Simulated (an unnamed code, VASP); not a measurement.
**Cross-check of GeS (honeycomb GeS, 2 layers, AA stacking) between VASP and the unnamed code**

One calculation is typed for both programs; each brings its own data sets. How far apart do they land? The structure shown is the start of the unnamed-code relaxation below; VASP solves that cell, so the two are compared at the walk's first step.

Main program and level: unnamed code; plane waves, with VASP 6.6.1 beside it; PBE with D3(BJ).

**1. Starting point**

The cell holds 4 atoms: 2 S and 2 Ge. Its edges and angles: a = 3.490 Å, b = 3.490 Å, c = 23.020 Å, α = 90.0°, β = 90.0°, γ = 120.0°. Vacuum lies along c.

As a file:

```cif
data_structure
_symmetry_space_group_name_H-M 'P 1'
_symmetry_Int_Tables_number 1
_cell_length_a 3.4900
_cell_length_b 3.4900
_cell_length_c 23.0200
_cell_angle_alpha 90.000
_cell_angle_beta 90.000
_cell_angle_gamma 120.000
_cell_volume 242.82
loop_
_atom_site_label
_atom_site_type_symbol
_atom_site_fract_x
_atom_site_fract_y
_atom_site_fract_z
_atom_site_occupancy
S1 S 0.66667 0.33333 0.36924 1
S2 S 0.66667 0.33333 0.57168 1
Ge3 Ge 0.33333 0.66667 0.42832 1
Ge4 Ge 0.33333 0.66667 0.63076 1
```

**2. The unnamed code: relaxation, PBE with D3(BJ)**

The unnamed code runs on its default PAW (the set named soft_2) files.

The two programs are compared at the cell with which this relaxation starts, whose forces are those of its first step.

The input, input.yaml:

```yaml
crystal:
  lattice:
    - [3.49, 0.0, 0.0]
    - [-1.745, 3.0224286592, 0.0]
    - [0.0, 0.0, 23.02]
  atoms:
    - { symbol: S, position: [0.6666666667, 0.3333333333, 0.3692441355] }
    - { symbol: Ge, position: [0.3333333333, 0.6666666667, 0.4283231972] }
    - { symbol: S, position: [0.6666666667, 0.3333333333, 0.5716768028] }
    - { symbol: Ge, position: [0.3333333333, 0.6666666667, 0.6307558645] }
kpoints:
  mp_grid: { grid: [12, 12, 1] }
hamiltonian:
  xc: pbe
  dispersion: d3bj
scf:
  occupations: { method: fermi_dirac, width: 0.05 }
  convergence: { dr2_threshold: 1.0e-08 }
efield:
  axis: 3
  dipole_correction: true
  ramp_position: 0.97
  ramp_width: 0.04
relax:
  f_tol: 0.01
  cell: { fix: [c, alpha, beta] }
output:
  write_potential: true
  write_density: true
  volumetric_format: npy
```

The run is started by

```
> dft run input.yaml --threads 4 --pin off --max-ram 8192MiB --backend cpu --events-out ev --progress --plain --runs-dir out
```

Numbers of over 12 decimals in the logs are rounded to 6 here.

Log:

```text
Warning: relax.cell: scf.convergence.dr2_threshold = 1e-8 eV is looser than the 4e-10 eV advised for a relaxation that steers and ends on the stress (1e-10 eV for each atom of the cell: 4). What an SCF threshold leaves in a stress goes as its square root, and in the free energy as the threshold itself, and one threshold admits the most on a small cell: [figures from the program's tests cut] Set scf.convergence.dr2_threshold to 4e-10 eV or tighter. The threshold is an SCF's pass mark: one that does not reach it within its budget of iterations ends unconverged, or closes short of it on a stop that the run arms, and scf.convergence.dr2_threshold's page says what that costs each kind of run
Engine: dft, aarch64-unknown-linux-gnu
Pseudopotentials: kind: paw
Pseudopotential: S, paw, valence charge 6, recommended cutoff 420 eV (normal), S.paw
Pseudopotential: Ge, paw, valence charge 14, recommended cutoff 420 eV (normal), Ge.paw
Functional definition: PBE
  parameter kappa = 0.804
  parameter beta = 0.066725
  exchange = pbe_x(kappa = kappa, mu = beta*pi^2/3)
  correlation = pbe_c(beta = beta)
Crystal: 4 atoms, lattice volume = 242.821 Å³
Basis set: ecut = 420 eV, 4715 PW (Γ), exchange–correlation on 48×48×320 points (8 copies of the dense FFT grid, shifted against one another)
Bands: 24, of which v1, the nominal top of the filled ones, is band 20 counted from 1 (19 counted from 0)
Symmetry: 6 space group operations
Space group: P3m1 (ITA 156), of the structure as read, at distance tolerance 6.2e-5 Å
k-points: 19 of 144 (time reversal used)
Non-local potential: S, projectors of the file, l = 0: 2, l = 1: 2, l = 2: 2
Non-local potential: Ge, projectors of the file, l = 0: 2, l = 1: 2, l = 2: 3, l = 3: 1
PAW form: soft (Blöchl's): semilocal exchange-correlation on the pseudo side does not see the compensation charge
PAW one-centre angular grid: S, 110 points (default); XC on 64 Gauss nodes
PAW one-centre angular grid: Ge, 590 points (default); XC on 64 Gauss nodes
Initial density: superposition of atomic densities (neutral atoms: chi_scale 0, normalization atom), corrected by the library's trained network
Initial wavefunctions: pseudopotential atomic-orbital guess
Functional: x = pbe(κ = 0.804, μ = 0.219515), c = pbe(β = 0.066725)
SCF iter   1: F=—  HF=-10395.846941 eV  |F-HF|=—  |Δ(HF+E_count)|=         —  Δρ=1.85e-3  dr2=2.64e-2  ethr=1.77e-3  p=0.106 e·Å  D=7.89e-2 V/Å  ΔV_dip=-1.82 eV  dr2_dipole=2.20e-3  V_vac-E_F(+/−)=3.89/5.71 eV  ⟨swp⟩=8.0  Hψ=2344  notcnv=0
efield: sawtooth ramp at fractional position 0.9700 (set: `efield.ramp_position`, or a place that a band, a saddle search or an elastic batch's reference lends), width 0.0400; the density the first Hamiltonian is built on has a dipole p = 0.106 e·Å; the dipole correction subtracts the counter field D = 7.89e-2 V/Å, which shifts the + side's vacuum level by -1.82 eV against the − side's; the planar-averaged density in the ramp window peaks in size at 4.3e-5 e/Å³
preconditioner: auto → none  [insulator: Δε(μ)=1.534 eV  Ē_g=8.662 eV  σ=0.050 eV  W_gap=1.00  n_scr=14 (ndim 8)  ℏωp=10.7 eV  f_vac=0.581  D(μ)=0.00/eV (n_scr^D=0)  ε∞_Penn≈2.5]
SCF iter   2: F=—  HF=-10395.850708 eV  |F-HF|=—  |Δ(HF+E_count)|=   3.77e-3  Δρ=1.95e-3  dr2=5.48e-2  ethr=6.59e-5  p=0.067 e·Å  D=5.03e-2 V/Å  ΔV_dip=-1.16 eV  dr2_dipole=1.88e-2  V_vac-E_F(+/−)=4.26/5.42 eV  ⟨swp⟩=3.6  Hψ=1072  notcnv=0
SCF iter   3: F=—  HF=-10395.846222 eV  |F-HF|=—  |Δ(HF+E_count)|=   4.49e-3  Δρ=1.11e-3  dr2=2.51e-2  ethr=6.59e-5  p=0.116 e·Å  D=8.62e-2 V/Å  ΔV_dip=-1.98 eV  dr2_dipole=1.20e-2  V_vac-E_F(+/−)=3.87/5.85 eV  ⟨swp⟩=3.3  Hψ=910  notcnv=0
SCF iter   4: F=—  HF=-10395.842457 eV  |F-HF|=—  |Δ(HF+E_count)|=   3.76e-3  Δρ=4.66e-4  dr2=2.79e-3  ethr=6.28e-5  p=0.099 e·Å  D=7.37e-2 V/Å  ΔV_dip=-1.70 eV  dr2_dipole=1.35e-3  V_vac-E_F(+/−)=4.00/5.69 eV  ⟨swp⟩=1.5  Hψ=594  notcnv=0
SCF iter   5: F=—  HF=-10395.842386 eV  |F-HF|=—  |Δ(HF+E_count)|=   7.11e-5  Δρ=2.10e-4  dr2=8.39e-4  ethr=6.98e-6  p=0.091 e·Å  D=6.76e-2 V/Å  ΔV_dip=-1.56 eV  dr2_dipole=7.26e-5  V_vac-E_F(+/−)=4.03/5.59 eV  ⟨swp⟩=2.0  Hψ=537  notcnv=0
SCF iter   6: F=—  HF=-10395.842302 eV  |F-HF|=—  |Δ(HF+E_count)|=   8.46e-5  Δρ=6.96e-5  dr2=2.69e-5  ethr=2.10e-6  p=0.089 e·Å  D=6.60e-2 V/Å  ΔV_dip=-1.52 eV  dr2_dipole=9.30e-7  V_vac-E_F(+/−)=4.07/5.59 eV  ⟨swp⟩=2.0  Hψ=536  notcnv=0
SCF iter   7: F=—  HF=-10395.842219 eV  |F-HF|=—  |Δ(HF+E_count)|=   8.24e-5  Δρ=2.80e-5  dr2=1.64e-6  ethr=6.72e-8  p=0.088 e·Å  D=6.57e-2 V/Å  ΔV_dip=-1.51 eV  dr2_dipole=1.45e-8  V_vac-E_F(+/−)=4.07/5.58 eV  ⟨swp⟩=2.0  Hψ=586  notcnv=0
[...]
efield: sawtooth ramp at fractional position 0.9700 (set: `efield.ramp_position`, or a place that a band, a saddle search or an elastic batch's reference lends), width 0.0400; the density the first Hamiltonian is built on has a dipole p = 0.087 e·Å; the dipole correction subtracts the counter field D = 6.48e-2 V/Å, which shifts the + side's vacuum level by -1.49 eV against the − side's; the planar-averaged density in the ramp window peaks in size at 2.1e-5 e/Å³
[...]
relax step   5: F+E_penalty+E_count = -10395.84761038 eV  Δ(F+E_penalty+E_count) = -5.765e-5 eV  max|allowed force component| = 1.617e-3 eV/Å  Δτ_max = 0.0078 Å  P = +0.003 GPa  Ω = 241.760 Å³  energy of the carried Pulay correction = +4.387e-5 eV  fix = [c, alpha, beta]  reactions: c -0.002 GPa  (8 SCF iters, accepted)
Initial wavefunctions: pseudopotential atomic-orbital guess (no wavefunctions were taken with the density)
iter 1 solved again at ethr=1.72e-7 eV; its pass at ethr=3.10e-3 eV (dr2=6.89e-5 eV) is discarded
SCF iter   1: F=—  HF=-10395.847633 eV  |F-HF|=—  |Δ(HF+E_count)|=         —  Δρ=1.85e-6  dr2=4.60e-9  ethr=1.72e-7  p=0.087 e·Å  D=6.49e-2 V/Å  ΔV_dip=-1.49 eV  dr2_dipole=6.87e-10  V_vac-E_F(+/−)=4.05/5.54 eV  ⟨swp⟩=4.7  Hψ=3953  notcnv=0
efield: sawtooth ramp at fractional position 0.9700 (set: `efield.ramp_position`, or a place that a band, a saddle search or an elastic batch's reference lends), width 0.0400; the density the first Hamiltonian is built on has a dipole p = 0.087 e·Å; the dipole correction subtracts the counter field D = 6.49e-2 V/Å, which shifts the + side's vacuum level by -1.49 eV against the − side's; the planar-averaged density in the ramp window peaks in size at 2.1e-5 e/Å³
eigensolver tolerance schedule: the retry pair's looser diagonalisation over-reported the residual by 14966.03 of it (diagonalisation noise at 4.95 of the residual, at the tolerance the schedule requests for it); recorded, not acted on — ethr = c·dr2/N_el stays at c = 1.0e-1
preconditioner: auto → none  [insulator: Δε(μ)=1.288 eV  Ē_g=8.685 eV  σ=0.050 eV  W_gap=1.00  n_scr=14 (ndim 8)  ℏωp=10.7 eV  f_vac=0.588  D(μ)=0.00/eV (n_scr^D=0)  ε∞_Penn≈2.5]
SCF iter   2: F=—  HF=-10395.847570 eV  |F-HF|=—  |Δ(HF+E_count)|=   6.21e-5  Δρ=1.60e-6  dr2=3.04e-8  ethr=1.15e-11  p=0.087 e·Å  D=6.49e-2 V/Å  ΔV_dip=-1.49 eV  dr2_dipole=1.07e-8  V_vac-E_F(+/−)=4.05/5.54 eV  ⟨swp⟩=12.9  Hψ=3721  notcnv=0
SCF iter   3: F=—  HF=-10395.847570 eV  |F-HF|=—  |Δ(HF+E_count)|=   1.04e-9  Δρ=1.34e-6  dr2=3.28e-8  ethr=1.15e-11  p=0.087 e·Å  D=6.49e-2 V/Å  ΔV_dip=-1.49 eV  dr2_dipole=1.41e-8  V_vac-E_F(+/−)=4.05/5.54 eV  ⟨swp⟩=2.7  Hψ=769  notcnv=0
SCF iter   4: F=-10395.847570 eV  HF=-10395.847570 eV  |F-HF|=2.26e-9  |Δ(HF+E_count)|=   4.56e-9  Δρ=5.16e-7  dr2=2.23e-9  ethr=1.15e-11  p=0.087 e·Å  D=6.49e-2 V/Å  ΔV_dip=-1.49 eV  dr2_dipole=3.92e-10  V_vac-E_F(+/−)=4.05/5.54 eV  ⟨swp⟩=6.1  Hψ=2660  notcnv=0
SCF 6 converged in 4 iterations: F = -10395.847570 eV  dr2 = 2.23e-9
relax step   6: F+E_penalty+E_count = -10395.84757039 eV  Δ(F+E_penalty+E_count) = +3.999e-5 eV  max|allowed force component| = 1.621e-3 eV/Å  Δτ_max = 0.0000 Å  P = +0.003 GPa  Ω = 241.760 Å³  fix = [c, alpha, beta]  reactions: c -0.002 GPa  stress off target by 4.91e-3 GPa on what of the cell is left free  SCF on the basis re-selected at this cell (its energy is not comparable with the rows above)  (4 SCF iters)
basis re-selected at this cell: Δ(F+E_penalty+E_count) = +3.999e-5 eV, ΔP = -0.000 GPa vs the last step (what re-selecting the basis moved, of the pressure what is left beyond the Pulay correction that the steps carried, after the strain that the cell walked since its last selection, with what the two solves' SCF thresholds leave and, on support functions, any second-order correction that the steps lacked; it is no m [...]
SCF converged after 4 iterations
Free energy (F): -10395.847570 eV
Harris-Foulkes:  -10395.847570 eV  (|F-HF|=2.26e-9)
Internal energy: -10395.847570 eV  (E = F + TS)
E sigma→0 (E₀):  -10395.847570 eV
Entropy (-TS):   -0.000001 eV (-0.000 meV/atom)
Fermi energy:    -0.412972 eV
Dipole field:    D = 0.064884 V/Å  (p = 0.086689 e·Å, saw-weighted, corrected)
Work function:   Φ+ = 4.0485 eV   Φ− = 5.5421 eV
Levels:          The Fermi level and band energies are counted from a zero that moves with the ramp; work functions are not
--- Per-component energies (eV) ---
  E_band       = -638.179592
  E_kinetic    = 430.909089
  E_local      = -27454.280141  (includes V_loc(G=0)·N_el)
  E_nonlocal   = 887.545137
  E_hartree    = 13210.469660
  E_xc         = -343.536801
  E_vxc        = -301.133915  (∫ρ·V_xc dr)
  E_paw        = -5232.247984  (= ΣΔE_a)
  E_vpaw       = -620.858690  (= ΣTr[D̂ρ^β])
  E_aug_tail   = 0.000659  (compensation charges beyond the density's cutoff)
  E_efield     = 0.002812  (sawtooth field / dipole correction)
  E_vefield    = -1.297848  (∫n·V_field dr)
  E_ewald      = 8106.218493
  E_disp       = -0.928493  (pairwise vdW)
  E_smearing   = -0.000001  (= −TS)
  E_closure    = -0.000000  (closes the sum)
  Σ components = -10395.847570   (vs F -10395.847570, Δ=0.00e0)
--- Forces (eV/Å), atoms counted from 1 ---
  atom   1  S     -0.00000000     0.00000000     0.00034371
  atom   2  Ge     0.00000000    -0.00000000    -0.00054524
  atom   3  S      0.00000000     0.00000000    -0.00143299
  atom   4  Ge     0.00000000    -0.00000000     0.00161713
  max |Σ_I F_I| component: 1.74e-5 eV/Å
--- Stress (GPa, compression-positive) ---
        0.004913      -0.000000      -0.000000
       -0.000000       0.004913       0.000000
       -0.000000       0.000000      -0.001803
  P = ⅓ Tr σ = 0.0027 GPa (0.027 kbar)
--- Band table (eV; the first three rows and the last of 19) ---
  k-point 0: bands = [... 16 lower, -2.5882, -1.7915, -1.7915, -1.2133, 0.8958, 2.0540, 3.0206, 3.0206]
  k-point 1: bands = [... 16 lower, -2.6784, -2.3958, -1.9167, -1.1113, 1.2423, 2.2996, 2.8788, 3.1409]
  k-point 2: bands = [... 16 lower, -3.0204, -2.5388, -2.2245, -1.0859, 1.2287, 2.1506, 2.8414, 3.3695]
  k-point 18: bands = [... 16 lower, -4.5460, -3.5473, -3.0780, -2.0376, 0.2600, 1.3774, 2.3664, 3.4637]
--- Relaxed structure (5 steps of the walk, 4 accepted, 1 SCFs on fresh bases) ---
  F+E_penalty+E_count = -10395.84757039 eV   max|allowed force component| = 1.621e-3 eV/Å   (the final SCF, on the basis selected at the relaxed cell)
  cell:  # Å, volume = 241.7603 Å³
    - [3.482367, -2.824961457348378e-19, 0]
    - [-1.741183, 3.015818, 0]
    - [0, 0, 23.02]
  atoms:
    - { symbol: S, position: [0.666667, 0.333333, 0.373036] }
    - { symbol: Ge, position: [0.333333, 0.666667, 0.432072] }
    - { symbol: S, position: [0.666667, 0.333333, 0.567878] }
    - { symbol: Ge, position: [0.333333, 0.666667, 0.627013] }
```

Elapsed: 15 s, on 4 threads of Arm Neoverse V1, shared host; peak memory 0.53 GiB.

Reading the cycles: dr2 is the Hartree energy of the density residual (eV), the measure of convergence; HF is the Harris–Foulkes estimate of the energy, which meets the free energy F at convergence.

(Part 1 of 2 ends here.)

[Lines on the potential files, build, host, timing and source positions are cut from VASP's logs without a mark.]

[Logs are printed without paths, hosts, clocks, repeated set-up lines and the standing remarks that a program may print on its own settings, such as how far it seeks lower states.]

[Hosts, paths, dates, database ids (printed as entryN), source tags and the programs' standing remarks are cut or masked in the printed files.]

[VASP runs that did not converge can be left out without a line of their own.]
